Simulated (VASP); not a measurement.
Calculation: PBEsol GGA, VASP's PBE PAW potentials (set 64) (plane waves; VASP 6.6.1).

VASP input:

**POSCAR**
```
MgS
1
    0.0000000000     2.5406246310     2.5406246310
    2.5406246310     0.0000000000     2.5406246310
    2.5406246310     2.5406246310     0.0000000000
Mg S
1 1
Direct
  0.0000000000   0.0000000000   0.0000000000
  0.5000000000   0.5000000000   0.5000000000
```

**INCAR**
```
SYSTEM = MgS
PREC = Accurate
ENCUT = 500
EDIFF = 1E-6
NELM = 100
ALGO = Normal
LREAL = .FALSE.
LASPH = .TRUE.
ISMEAR = 0
SIGMA = 0.05
GGA = PS
LWAVE = .FALSE.
LCHARG = .FALSE.
IBRION = 2
ISIF = 3
NSW = 40
EDIFFG = -0.02
PSTRESS = 100
```

File KPOINTS:
```
kpoints
0
gamma
  9 9 9
0 0 0
```

POTCAR, in this order: Mg S (PBE.64 set). Program: vasp_std.

Energy and stress use the plane-wave basis of the starting cell.

Question: Estimate the energy per atom (σ→0), volume per atom.

Answer: 
The energy per atom (σ→0) comes out as -4.489 eV/atom. The volume per atom is 15.66 Å^3/atom.

**OSZICAR**
```
...
       N       E                     dE             d eps       ncg     rms          rms(c)
DAV:   1    -0.899987728370E+01   -0.87478E-01   -0.46257E-01   680   0.450E+00    0.117E+00
DAV:   2    -0.898051645303E+01    0.19361E-01   -0.52653E-02   584   0.129E+00    0.402E-01
DAV:   3    -0.897807883356E+01    0.24376E-02   -0.12763E-02   592   0.644E-01    0.241E-01
DAV:   4    -0.897804636120E+01    0.32472E-04   -0.94848E-05   640   0.873E-02    0.209E-01
DAV:   5    -0.897797707025E+01    0.69291E-04   -0.45159E-05   640   0.529E-02    0.341E-02
DAV:   6    -0.897797726699E+01   -0.19674E-06   -0.84006E-07   408   0.807E-03
   3 F= -.70231267E+01 E0= -.70231267E+01  d E =-.239743E-01
```

The structure was generated: MgS was put into the rock salt type (Fm-3m), which need not be its known phase. This run relaxes it under an external pressure of 10 GPa. F and E0 in the last line of OSZICAR therefore include the pressure–volume term (they are enthalpies), while the energy per atom given above leaves it out. Symmetry was kept, so distortions that lower it aren't found.
